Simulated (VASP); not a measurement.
A run of VASP 6.6.1 is set up as follows.

File INCAR:

```
SYSTEM = BPO4
  PREC = Accurate
  ENCUT = 520
  EDIFF = 1E-6
  ISMEAR = -1
  SIGMA = 0.1
  LREAL = .FALSE.
  LASPH = .TRUE.
  NELM = 100
  ALGO = Fast
  ISIF = 2
  LWAVE = .FALSE.
  LCHARG = .FALSE.
  GGA = PS
  NBANDS = 25
```

The input KPOINTS:

```
Automatic mesh
0
G
  5 5 1
  0 0 0
```

File POSCAR:

```
BPO4
1.0
    4.4565040000      0.0000000000      0.0000000000
   -2.0333020000      3.8443030000      0.0000000000
    0.0000000000      0.0000000000     13.3366880000
P B O
1 1 4
Direct
    0.7567050000      0.1555600000      0.1538040000
    0.3974900000      0.4709710000      0.2237460000
    0.6361070000      0.3491830000      0.2274010000
    0.0856670000      0.1900420000      0.1884390000
    0.4922590000      0.7599190000      0.1521520000
    0.7989680000      0.3171720000      0.0471710000
```

Potentials or basis: VASP PAW PBE potentials, release 64 (P, B, O).

Run with:

```sh
$ cat potpaw_PBE.64/P/POTCAR potpaw_PBE.64/B/POTCAR potpaw_PBE.64/O/POTCAR > POTCAR
$ mpirun -np 1 vasp_std > vasp.out
```

(1) Predict the band gap on the k mesh.

(2) What does it give for the largest force?

## Answers

(1) 1.45 eV, indirect (least direct gap 1.51 eV).

(2) 9.388 eV/Å.

Caveat: the PAW data sets were made with another functional, which shifts forces and pressure a little.

The PBEsol single point behind this (6 atoms in its input) took 1.8 min of wall time on one MPI rank of Intel Xeon Platinum 8488C (Sapphire Rapids). The host was shared with other jobs.
